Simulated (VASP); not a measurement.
# O on Cu(111): binding against coverage, part 5 of 9

Aim: adsorption energy and work function of O on Cu(111) from low coverage to a full layer.

VASP 6.6.1, plane waves and PAW; the level of theory is named at each step.

So far. Step 8 (Relaxing the slab, cell 2 x 2, k-mesh 6×6×1): The run ended after 13 ionic steps, 0.015 eV below its first step, once the forces on the free atoms met EDIFFG = -0.03. Step 9 (The vacuum level, cell 2 x 2, k-mesh 6×6×1): The vacuum level lies 4.78 eV above the Fermi level at the upper face; both faces agree, as the slab has next to no dipole.

## Step 10: Relaxing the adsorbate, coverage 1/4, k-mesh 6×6×1

This step: PBE, no spin polarisation; plane waves and PAW (Cu, O) (VASP 6.6.1).

System of this step: Cu16O (Cu(111)). The cell holds 17 atoms: 16 Cu and 1 O. Cell: a = 5.142 Å, b = 5.142 Å, c = 21.298 Å, α = 90.0°, β = 90.0°, γ = 60.0°. It derives from Cu. 1 O over fcc sites of a 2 x 2 cell of Cu(111). Vacuum lies along c.

INCAR reads:

```
SYSTEM = Cu16O
PREC = Normal
ENCUT = 440
EDIFF = 1E-05
NELM = 120
ISMEAR = 1
SIGMA = 0.15
LREAL = Auto
ALGO = Fast
GGA = PE
NBANDS = 112
LASPH = .TRUE.
LORBIT = 11
LWAVE = .FALSE.
LCHARG = .FALSE.
KPAR = 4
NCORE = 2
IBRION = 2
NSW = 45
ISIF = 2
EDIFFG = -0.03
POTIM = 0.4
MAXMIX = 40
IDIPOL = 3
LDIPOL = .TRUE.
DIPOL = 0.5 0.5 0.511
```

POSCAR reads:

```
Cu16O
1.0
    5.1420389776      0.0000000000      0.0000000000
    2.5710194888      4.4531363819      0.0000000000
    0.0000000000      0.0000000000     21.2976858663
Cu O
16 1
Selective dynamics
Direct
    0.0000000000      0.0000000000      0.3521509400  F F F
    0.5000000000      0.0000000000      0.3521509400  F F F
    0.0000000000      0.5000000000      0.3521509400  F F F
    0.5000000000      0.5000000000      0.3521509400  F F F
    0.1666666700      0.1666666700      0.4507169800  F F F
    0.6666666700      0.1666666700      0.4507169800  F F F
    0.1666666700      0.6666666700      0.4507169800  F F F
    0.6666666700      0.6666666700      0.4507169800  F F F
    0.8333333300      0.3333333300      0.5478707000  T T T
    0.3333333300      0.3333333300      0.5478707000  T T T
    0.8333333300      0.8333333300      0.5478707000  T T T
    0.3333333300      0.8333333300      0.5478707000  T T T
    0.0000000000      0.0000000000      0.6447259400  T T T
    0.5000000000      0.0000000000      0.6447259400  T T T
    0.0000000000      0.5000000000      0.6447259400  T T T
    0.5000000000      0.5000000000      0.6447259400  T T T
    0.1666666700      0.1666666700      0.6987224200  T T T
```

KPOINTS reads:

```
Automatic mesh
0
Gamma
6 6 1
0 0 0
```

Potentials, in the order of the species: Cu and O (PBE family, release 64).

Started as:

```bash
$ mpirun -np 8 vasp_std
```

What it wrote:

```text
[banner, memory and clock lines left out]
running    8 mpi-ranks, on    1 nodes
[...]
LDA part: xc-table for (Slater+PW92), standard interpolation
 POSCAR, INCAR and KPOINTS ok, starting setup
[...]
entering main loop
       N       E                     dE             d eps       ncg     rms          rms(c)
DAV:   1     0.172221017083E+04    0.17222E+04   -0.70726E+04  1568   0.189E+03
DAV:   2     0.199648891982E+03   -0.15226E+04   -0.14697E+04  1568   0.436E+02
DAV:   3    -0.496479771209E+02   -0.24930E+03   -0.23171E+03  1864   0.217E+02
DAV:   4    -0.769209844595E+02   -0.27273E+02   -0.25393E+02  2184   0.770E+01
[...]
RMM:  25    -0.623695292026E+02   -0.53878E-04   -0.68355E-06   929   0.142E-02    0.815E-03
RMM:  26    -0.623695427188E+02   -0.13516E-04   -0.34216E-06   916   0.926E-03    0.417E-03
RMM:  27    -0.623695500172E+02   -0.72984E-05   -0.16320E-06   904   0.596E-03
   1 F= -.62369550E+02 E0= -.62369102E+02  d E =-.623696E+02
[... from here on, the cycles between the ionic steps are left out ...]
   2 F= -.62421083E+02 E0= -.62420433E+02  d E =-.515327E-01
   3 F= -.62424394E+02 E0= -.62423672E+02  d E =-.548444E-01
   4 F= -.62445293E+02 E0= -.62444661E+02  d E =-.208988E-01
   5 F= -.62458272E+02 E0= -.62457726E+02  d E =-.338775E-01
   6 F= -.62459463E+02 E0= -.62458929E+02  d E =-.350687E-01
   7 F= -.62464047E+02 E0= -.62463551E+02  d E =-.458356E-02
   8 F= -.62467470E+02 E0= -.62467062E+02  d E =-.800710E-02
   9 F= -.62469250E+02 E0= -.62468763E+02  d E =-.178022E-02
  10 F= -.62469250E+02 E0= -.62468773E+02  d E =-.177998E-02
  11 F= -.62470281E+02 E0= -.62469748E+02  d E =-.103125E-02
  12 F= -.62470935E+02 E0= -.62470324E+02  d E =-.168433E-02
[...]
reached required accuracy - stopping structural energy minimisation
```

Wall time 3.8 min (8 MPI ranks of AMD EPYC 7R43, shared host); peak memory 2.2 GiB.

From OUTCAR (step 10):

```text
  Total       -1.7184042     -1.7184042     -1.4688339      0.0000000      0.0000000      0.0000000
  in kB       -5.6454962     -5.6454962     -4.8255797      0.0000000      0.0000000      0.0000000
  external PRESSURE =      -5.3721907 kB  Pullay stress =       0.0000000 kB

 POSITION                                       TOTAL-FORCE (eV/Angst)
 -----------------------------------------------------------------------------------
      0.00000      0.00000      7.50000        -0.038975     -0.022502      0.098887
      2.57102      0.00000      7.50000         0.038975     -0.022502      0.098887
      1.28551      2.22657      7.50000        -0.000000      0.045004      0.098887
      3.85653      2.22657      7.50000         0.000000     -0.000000      0.135809
      1.28551      0.74219      9.59923        -0.000000     -0.000000     -0.169732
      3.85653      0.74219      9.59923        -0.000000     -0.121995     -0.130781
      2.57102      2.96876      9.59923        -0.105651      0.060998     -0.130781
      5.14204      2.96876      9.59923         0.105651      0.060998     -0.130781
      5.14966      1.47998     11.64653         0.012390     -0.007154      0.004995
      2.56340      1.47998     11.64653        -0.012390     -0.007154      0.004995
      6.42755      3.71095     11.72517         0.000000     -0.000000      0.023355
      3.85653      3.71974     11.64653        -0.000000      0.014307      0.004995
      7.66936      4.42791     13.79400         0.007827      0.004519      0.018353
      5.18574      4.42791     13.79400        -0.007827      0.004519      0.018353
[...]
-----------------------------------------------------------------------------------
    total drift:                               -0.000007     -0.000004     -0.001297

  FREE ENERGIE OF THE ION-ELECTRON SYSTEM (eV)
  ---------------------------------------------------
  free  energy   TOTEN  =       -62.4709345259 eV

  energy  without entropy=      -62.4691024668  energy(sigma->0) =      -62.47032384

[... 2 parts as in an earlier step ...]

[... 2 further parts left out ...]
[key lines of the parts left out:]
E-fermi :  -0.0792
```

Step by step:

| step | energy less that of the first step (eV) | largest force (eV/Å) |
| --- | --- | --- |
| 1 | 0.0000 | 0.7600 |
| 2 | -0.0515 | 0.3100 |
| 3 | -0.0548 | 0.4545 |
| 4 | -0.0757 | 0.2469 |
| 5 | -0.0887 | 0.1991 |
| 6 | -0.0899 | 0.1838 |
| 7 | -0.0945 | 0.1512 |
| 8 | -0.0979 | 0.2081 |
| 9 | -0.0997 | 0.0780 |
| 10 | -0.0997 | 0.0747 |
| 11 | -0.1007 | 0.0352 |
| 12 | -0.1014 | 0.0281 |

The atoms that moved most (Å):

| atom | dx | dy | dz | length |
| --- | --- | --- | --- | --- |
| Cu16 | 0.000 | 0.000 | -0.112 | 0.112 |
| Cu13 | -0.044 | -0.025 | 0.063 | 0.081 |
| Cu14 | 0.044 | -0.025 | 0.063 | 0.081 |
| Cu15 | 0.000 | 0.050 | 0.063 | 0.081 |
| Cu11 | 0.000 | 0.000 | 0.057 | 0.057 |
| Cu10 | -0.008 | -0.004 | -0.022 | 0.024 |
| Cu9 | 0.008 | -0.004 | -0.022 | 0.024 |
| Cu12 | 0.000 | 0.009 | -0.022 | 0.024 |

The relaxed structure:

```xyz
17
Lattice="5.1420 0.0000 0.0000 2.5710 4.4531 0.0000 0.0000 0.0000 21.2977" Properties=species:S:1:pos:R:3
Cu    0.0000    0.0000    7.5000
Cu    2.5710    0.0000    7.5000
Cu    1.2855    2.2266    7.5000
Cu    3.8565    2.2266    7.5000
Cu    1.2855    0.7422    9.5992
Cu    3.8565    0.7422    9.5992
Cu    2.5710    2.9688    9.5992
Cu    5.1420    2.9688    9.5992
Cu    5.1497    1.4800   11.6465
Cu    2.5634    1.4800   11.6465
Cu    6.4275    3.7109   11.7252
Cu    3.8565    3.7197   11.6465
Cu   -0.0437   -0.0252   13.7940
Cu    2.6147   -0.0252   13.7940
Cu    1.2855    2.2770   13.7940
Cu    3.8565    2.2266   13.6195
O     1.2855    0.7422   14.8899
```

The run ended after 12 ionic steps, 0.101 eV below its first step, once the forces on the free atoms met EDIFFG = -0.03.

## Step 11: The vacuum level with the adsorbate, coverage 1/4, k-mesh 6×6×1

INCAR reads:

```
SYSTEM = Cu16O
PREC = Normal
ENCUT = 440
EDIFF = 1E-06
NELM = 120
ISMEAR = 1
SIGMA = 0.15
LREAL = Auto
ALGO = Fast
GGA = PE
NBANDS = 112
LASPH = .TRUE.
LORBIT = 11
LWAVE = .FALSE.
LCHARG = .FALSE.
KPAR = 4
NCORE = 2
IDIPOL = 3
LDIPOL = .TRUE.
DIPOL = 0.5 0.5 0.511
LVHAR = .TRUE.
LVACPOTAV = .TRUE.
```

POSCAR reads:

```
Cu16O
1.0
    5.1420389776      0.0000000000      0.0000000000
    2.5710194888      4.4531363819      0.0000000000
    0.0000000000      0.0000000000     21.2976858663
Cu O
16 1
Selective dynamics
Direct
    0.0000000000      0.0000000000      0.3521509400  F F F
    0.5000000000      0.0000000000      0.3521509400  F F F
    0.0000000000      0.5000000000      0.3521509400  F F F
    0.5000000000      0.5000000000      0.3521509400  F F F
    0.1666666700      0.1666666700      0.4507169800  F F F
    0.6666666700      0.1666666700      0.4507169800  F F F
    0.1666666700      0.6666666700      0.4507169800  F F F
    0.6666666700      0.6666666700      0.4507169800  F F F
    0.8353086404      0.3323456748      0.5468446555  T T T
    0.3323456748      0.3323456748      0.5468446555  T T T
    0.8333333300      0.8333333300      0.5505373930  T T T
    0.3323456748      0.8353086404      0.5468446555  T T T
    0.9943346734      0.9943346734      0.6476758758  T T T
    0.5113306531      0.9943346734      0.6476758758  T T T
    0.9943346734      0.5113306531      0.6476758758  T T T
    0.5000000000      0.5000000000      0.6394828879  T T T
    0.1666666700      0.1666666700      0.6991343711  T T T
```

KPOINTS is that of step 10.

Started as:

```bash
$ mpirun -np 8 vasp_std
```

What it wrote:

```text
[... set-up lines as in an earlier step ...]
 entering main loop
       N       E                     dE             d eps       ncg     rms          rms(c)
DAV:   1     0.172160995915E+04    0.17216E+04   -0.70743E+04  1568   0.189E+03
DAV:   2     0.199701453398E+03   -0.15219E+04   -0.14687E+04  1568   0.436E+02
DAV:   3    -0.492262680703E+02   -0.24893E+03   -0.23097E+03  1832   0.217E+02
DAV:   4    -0.772753776862E+02   -0.28049E+02   -0.26463E+02  2184   0.779E+01
[...]
RMM:  30    -0.624709356458E+02   -0.21469E-05   -0.11250E-07  1031   0.213E-03    0.732E-04
RMM:  31    -0.624709375080E+02   -0.18623E-05   -0.84845E-08  1027   0.169E-03    0.791E-04
RMM:  32    -0.624709380502E+02   -0.54214E-06   -0.62248E-08   988   0.184E-03
 [... a notice as in an earlier step ...]

   1 F= -.62470938E+02 E0= -.62470321E+02  d E =-.185116E-02
```

Run time: 67 s. Hardware: 8 MPI ranks; peak memory 1.9 GiB; 8.3 min of CPU time.

From OUTCAR (step 11):

```text
  Total       -1.9688850     -1.9688850     -1.7205040      0.0000000      0.0000000      0.0000000
  in kB       -6.4684044     -6.4684044     -5.6523947      0.0000000      0.0000000      0.0000000
  external PRESSURE =      -6.1964012 kB  Pullay stress =       0.0000000 kB

 POSITION                                       TOTAL-FORCE (eV/Angst)
 -----------------------------------------------------------------------------------
      0.00000      0.00000      7.50000        -0.038938     -0.022481      0.098250
      2.57102      0.00000      7.50000         0.038938     -0.022481      0.098250
      1.28551      2.22657      7.50000        -0.000000      0.044961      0.098250
      3.85653      2.22657      7.50000        -0.000000     -0.000000      0.135197
      1.28551      0.74219      9.59923        -0.000000     -0.000000     -0.170509
      3.85653      0.74219      9.59923        -0.000000     -0.121716     -0.130789
      2.57102      2.96876      9.59923        -0.105409      0.060858     -0.130789
      5.14204      2.96876      9.59923         0.105409      0.060858     -0.130789
      5.14966      1.47998     11.64653         0.007698     -0.004444     -0.000624
      2.56340      1.47998     11.64653        -0.007698     -0.004444     -0.000624
      6.42755      3.71095     11.72517        -0.000000     -0.000000      0.025955
      3.85653      3.71974     11.64653        -0.000000      0.008889     -0.000624
      7.66936      4.42791     13.79400         0.008334      0.004811      0.024240
      5.18574      4.42791     13.79400        -0.008334      0.004811      0.024240
[...]
-----------------------------------------------------------------------------------
    total drift:                               -0.000006     -0.000004      0.008477

  FREE ENERGIE OF THE ION-ELECTRON SYSTEM (eV)
  ---------------------------------------------------
  free  energy   TOTEN  =       -62.4709380502 eV

  energy  without entropy=      -62.4690868867  energy(sigma->0) =      -62.47032100

[... 2 parts as in an earlier step ...]

[... 1 further part left out ...]
[key lines of the parts left out:]
E-fermi :  -0.0805
```

At the end the adsorbate's closest contact with the slab is O-Cu at 1.89 Å, 1.53 Å to the side of the slab's atom, and its lowest atom lies 1.10 Å above the highest atom of the slab.

The vacuum level lies 5.70 eV above the Fermi level at the upper face; the two faces differ by 0.96 eV, the step that the slab's dipole of 0.121 e·Å makes.

VASP counts the dipole in electrons times Å, so a positive number points the physical dipole along −c.

The program found no field-free point at its default tolerance, but its printed level agrees with the flat part of the planar average.

## Step 12: Relaxing the adsorbate, coverage 2/4, k-mesh 6×6×1

System of this step: Cu8O (Cu(111)). The cell holds 18 atoms: 16 Cu and 2 O. Cell: a = 5.142 Å, b = 5.142 Å, c = 21.298 Å, α = 90.0°, β = 90.0°, γ = 60.0°. It derives from Cu. 2 O over fcc sites of a 2 x 2 cell of Cu(111). Vacuum lies along c.

INCAR reads:

```
SYSTEM = Cu8O
PREC = Normal
ENCUT = 440
EDIFF = 1E-05
NELM = 120
ISMEAR = 1
SIGMA = 0.15
LREAL = Auto
ALGO = Fast
GGA = PE
NBANDS = 116
LASPH = .TRUE.
LORBIT = 11
LWAVE = .FALSE.
LCHARG = .FALSE.
KPAR = 4
NCORE = 2
IBRION = 2
NSW = 45
ISIF = 2
EDIFFG = -0.03
POTIM = 0.4
MAXMIX = 40
IDIPOL = 3
LDIPOL = .TRUE.
DIPOL = 0.5 0.5 0.521
```

POSCAR reads:

```
Cu8O
1.0
    5.1420389776      0.0000000000      0.0000000000
    2.5710194888      4.4531363819      0.0000000000
    0.0000000000      0.0000000000     21.2976858663
Cu O
16 2
Selective dynamics
Direct
    0.0000000000      0.0000000000      0.3521509400  F F F
    0.5000000000      0.0000000000      0.3521509400  F F F
    0.0000000000      0.5000000000      0.3521509400  F F F
    0.5000000000      0.5000000000      0.3521509400  F F F
    0.1666666700      0.1666666700      0.4507169800  F F F
    0.6666666700      0.1666666700      0.4507169800  F F F
    0.1666666700      0.6666666700      0.4507169800  F F F
    0.6666666700      0.6666666700      0.4507169800  F F F
    0.8333333300      0.3333333300      0.5478707000  T T T
    0.3333333300      0.3333333300      0.5478707000  T T T
    0.8333333300      0.8333333300      0.5478707000  T T T
    0.3333333300      0.8333333300      0.5478707000  T T T
    0.0000000000      0.0000000000      0.6447259400  T T T
    0.5000000000      0.0000000000      0.6447259400  T T T
    0.0000000000      0.5000000000      0.6447259400  T T T
    0.5000000000      0.5000000000      0.6447259400  T T T
    0.1666666700      0.1666666700      0.6987224200  T T T
    0.6666666700      0.1666666700      0.6987224200  T T T
```

KPOINTS is that of step 11.

Started as:

```bash
$ mpirun -np 8 vasp_std
```

What it wrote:

```text
[banner, memory and clock lines left out]
running    8 mpi-ranks, on    1 nodes
[...]
LDA part: xc-table for (Slater+PW92), standard interpolation
 POSCAR, INCAR and KPOINTS ok, starting setup
[...]
entering main loop
       N       E                     dE             d eps       ncg     rms          rms(c)
DAV:   1     0.185223346391E+04    0.18522E+04   -0.73332E+04  3016   0.189E+03
DAV:   2     0.257755127854E+03   -0.15945E+04   -0.15335E+04  3056   0.443E+02
DAV:   3    -0.397408631321E+02   -0.29750E+03   -0.27483E+03  3796   0.225E+02
DAV:   4    -0.851746135728E+02   -0.45434E+02   -0.41582E+02  4660   0.901E+01
[...]
RMM:  30    -0.675164241470E+02   -0.10199E-04   -0.46482E-06  1768   0.148E-02    0.110E-02
RMM:  31    -0.675164549334E+02   -0.30786E-04   -0.99065E-06  1767   0.193E-02    0.472E-03
RMM:  32    -0.675164617943E+02   -0.68609E-05   -0.31954E-06  1742   0.896E-03
   1 F= -.67516462E+02 E0= -.67513369E+02  d E =-.675165E+02
[...]
4 F= -.67652803E+02 E0= -.67649327E+02  d E =-.379482E-01
   5 F= -.67661126E+02 E0= -.67657500E+02  d E =-.462708E-01
   6 F= -.67671321E+02 E0= -.67667718E+02  d E =-.101959E-01
   7 F= -.67677166E+02 E0= -.67673622E+02  d E =-.160405E-01
   8 F= -.67685323E+02 E0= -.67682062E+02  d E =-.815681E-02
   9 F= -.67686609E+02 E0= -.67683462E+02  d E =-.944248E-02
  10 F= -.67686476E+02 E0= -.67683522E+02  d E =-.931046E-02
  11 F= -.67686968E+02 E0= -.67683898E+02  d E =-.980234E-02
  12 F= -.67686885E+02 E0= -.67683872E+02  d E =-.971871E-02
  13 F= -.67689918E+02 E0= -.67686958E+02  d E =-.303280E-02
  14 F= -.67689884E+02 E0= -.67686930E+02  d E =-.299893E-02
  15 F= -.67689887E+02 E0= -.67686945E+02  d E =-.300179E-02
  16 F= -.67692515E+02 E0= -.67689469E+02  d E =-.262889E-02
  17 F= -.67692680E+02 E0= -.67689594E+02  d E =-.279351E-02
  18 F= -.67693334E+02 E0= -.67690207E+02  d E =-.653922E-03
  19 F= -.67693527E+02 E0= -.67690368E+02  d E =-.846685E-03
  20 F= -.67693982E+02 E0= -.67690772E+02  d E =-.454873E-03
  21 F= -.67694042E+02 E0= -.67690821E+02  d E =-.515033E-03
  22 F= -.67694372E+02 E0= -.67691135E+02  d E =-.330340E-03
  23 F= -.67695098E+02 E0= -.67691797E+02  d E =-.105650E-02
[...]
reached required accuracy - stopping structural energy minimisation
```

Wall time 13 min (8 MPI ranks); peak memory 2.7 GiB.

From OUTCAR (step 12):

```text
  Total        3.8476088      0.0265966     -1.9985194      0.0000000     -0.0023445      0.0000000
  in kB       12.6406007      0.0873781     -6.5657626      0.0000000     -0.0077024      0.0000000
  external PRESSURE =       2.0540720 kB  Pullay stress =       0.0000000 kB

 POSITION                                       TOTAL-FORCE (eV/Angst)
 -----------------------------------------------------------------------------------
      0.00000      0.00000      7.50000        -0.000000     -0.030566      0.081847
      2.57102      0.00000      7.50000        -0.000000     -0.030566      0.081847
      1.28551      2.22657      7.50000         0.000000      0.024924      0.084752
      3.85653      2.22657      7.50000         0.000000      0.024924      0.084752
      1.28551      0.74219      9.59923        -0.000000     -0.083533     -0.126643
      3.85653      0.74219      9.59923        -0.000000     -0.083533     -0.126643
      2.57102      2.96876      9.59923         0.000000      0.088959     -0.069448
      5.14204      2.96876      9.59923         0.000000      0.088959     -0.069448
      5.14204      1.48884     11.63979        -0.000000      0.002148     -0.000577
      2.57102      1.48884     11.63979        -0.000000      0.002148     -0.000577
      6.42755      3.72472     11.71115        -0.000000     -0.004739     -0.003610
      3.85653      3.72472     11.71115        -0.000000     -0.004739     -0.003610
      2.57102      4.34124     13.90513        -0.000000      0.005035      0.013265
      5.14204      4.34124     13.90513        -0.000000      0.005035      0.013265
[...]
-----------------------------------------------------------------------------------
    total drift:                               -0.000170      0.009599      0.000127

  FREE ENERGIE OF THE ION-ELECTRON SYSTEM (eV)
  ---------------------------------------------------
  free  energy   TOTEN  =       -67.6950982768 eV

  energy  without entropy=      -67.6851942376  energy(sigma->0) =      -67.69179693

[... 2 parts as in an earlier step ...]

[... 2 further parts left out ...]
[key lines of the parts left out:]
E-fermi :  -0.3022
```

The run keeps the 2 symmetry operations of its start, so it cannot find a distortion of lower symmetry.

The steps of the relaxation (22 of 23):

| step | energy less that of the first step (eV) | largest force (eV/Å) |
| --- | --- | --- |
| 1 | 0.0000 | 0.8723 |
| 2 | -0.0766 | 0.5707 |
| 3 | -0.0984 | 0.5105 |
| 4 | -0.1363 | 0.2406 |
| 5 | -0.1447 | 0.2160 |
| 6 | -0.1549 | 0.1603 |
| 7 | -0.1607 | 0.1757 |
| 8 | -0.1689 | 0.1337 |
| 9 | -0.1701 | 0.1199 |
| 10 | -0.1700 | 0.1933 |
| 11 | -0.1705 | 0.1265 |
| 13 | -0.1735 | 0.0992 |
| 14 | -0.1734 | 0.0942 |
| 15 | -0.1734 | 0.0925 |
| 16 | -0.1761 | 0.0486 |
| 17 | -0.1762 | 0.0441 |
| 18 | -0.1769 | 0.0310 |
| 19 | -0.1771 | 0.0395 |
| 20 | -0.1775 | 0.0425 |
| 21 | -0.1776 | 0.0549 |
| 22 | -0.1779 | 0.0432 |
| 23 | -0.1786 | 0.0225 |

The atoms that moved most (Å):

| atom | dx | dy | dz | length |
| --- | --- | --- | --- | --- |
| Cu13 | 0.000 | -0.112 | 0.174 | 0.207 |
| Cu14 | 0.000 | -0.112 | 0.174 | 0.207 |
| O18 | 0.000 | 0.070 | 0.019 | 0.072 |
| O17 | 0.000 | 0.070 | 0.019 | 0.072 |
| Cu11 | 0.000 | 0.014 | 0.043 | 0.045 |
| Cu12 | 0.000 | 0.014 | 0.043 | 0.045 |
| Cu16 | 0.000 | 0.024 | -0.033 | 0.041 |
| Cu15 | 0.000 | 0.024 | -0.033 | 0.041 |

Final coordinates:

```xyz
18
Lattice="5.1420 0.0000 0.0000 2.5710 4.4531 0.0000 0.0000 0.0000 21.2977" Properties=species:S:1:pos:R:3
Cu    0.0000    0.0000    7.5000
Cu    2.5710    0.0000    7.5000
Cu    1.2855    2.2266    7.5000
Cu    3.8565    2.2266    7.5000
Cu    1.2855    0.7422    9.5992
Cu    3.8565    0.7422    9.5992
Cu    2.5710    2.9688    9.5992
Cu    5.1420    2.9688    9.5992
Cu    5.1420    1.4888   11.6398
Cu    2.5710    1.4888   11.6398
Cu    6.4275    3.7247   11.7112
Cu    3.8565    3.7247   11.7112
Cu    0.0000   -0.1119   13.9051
Cu    2.5710   -0.1119   13.9051
Cu    1.2855    2.2502   13.6979
Cu    3.8565    2.2502   13.6979
O     1.2855    0.8122   14.9000
O     3.8565    0.8122   14.9000
```

The run ended after 23 ionic steps, 0.179 eV below its first step, once the forces on the free atoms met EDIFFG = -0.03.

[end of part 5 of 9]

[Lines on the potential files, build, host, timing and source positions are cut from VASP's logs without a mark.]

[Logs are printed without paths, hosts, clocks, repeated set-up lines and the standing remarks that a program may print on its own settings, such as how far it seeks lower states.]

[Hosts, paths, dates, database ids (printed as entryN), source tags and the programs' standing remarks are cut or masked in the printed files.]

[Runs that stopped without an error message from VASP are left out.]

[In band tables of VASP the shares of atoms and orbitals are scaled to a sum of 1 inside the atoms' spheres.]
